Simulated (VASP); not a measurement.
Input:

```yaml
crystal:
  lattice:
    - [6.61756, 0.00000, 0.00000]
    - [3.30878, 4.67932, 0.00000]
    - [0.00000, 0.00000, 21.05624]
  atoms:
    - { symbol: Ta, position: [0.75000, 0.50000, 0.33897] }
    - { symbol: Ta, position: [0.25000, 0.50000, 0.33897] }
    - { symbol: Ta, position: [0.75000, 0.00000, 0.33897] }
    - { symbol: Ta, position: [0.25000, 0.00000, 0.33897] }
    - { symbol: Ta, position: [0.00000, 0.00000, 0.44435] }
    - { symbol: Ta, position: [0.50000, 0.00000, 0.44435] }
    - { symbol: Ta, position: [0.00000, 0.50000, 0.44435] }
    - { symbol: Ta, position: [0.50000, 0.50000, 0.44435] }
    - { symbol: Ta, position: [0.75000, 0.50000, 0.55565] }
    - { symbol: Ta, position: [0.25000, 0.50000, 0.55565] }
    - { symbol: Ta, position: [0.75000, 0.00000, 0.55565] }
    - { symbol: Ta, position: [0.25000, 0.00000, 0.55565] }
    - { symbol: Ta, position: [0.00000, 0.00000, 0.66103] }
    - { symbol: Ta, position: [0.50000, 0.00000, 0.66103] }
    - { symbol: Ta, position: [0.00000, 0.50000, 0.66103] }
    - { symbol: Ta, position: [0.50000, 0.50000, 0.66103] }
```

Level of theory: PBE GGA, VASP's PBE PAW potentials (set 64) (plane waves; VASP 6.6.1). Settings: PREC = Normal, 400 eV cut-off, 5×6×1 Γ-centred mesh, first-order Methfessel-Paxton smearing of 0.10 eV, potentials Ta.

Unless said otherwise, spin-orbit coupling is left out, though it shifts the bands of the heavy elements here.

**Question.** Estimate the energy per atom (σ→0), band gap (on the k-mesh) with the smallest direct gap where there is one.

**Answer.** 
| Item | Result |
|---|---|
| band gap (on the k-mesh) | none (metal, semimetal or under 0.01 eV) |
| energy per atom (σ→0) | -11.296 eV/atom |

Total energies compare only between runs with the same potentials, cut-off and functional.

The cell is a thin slab with vacuum, built from Ta (bcc): (110) face.
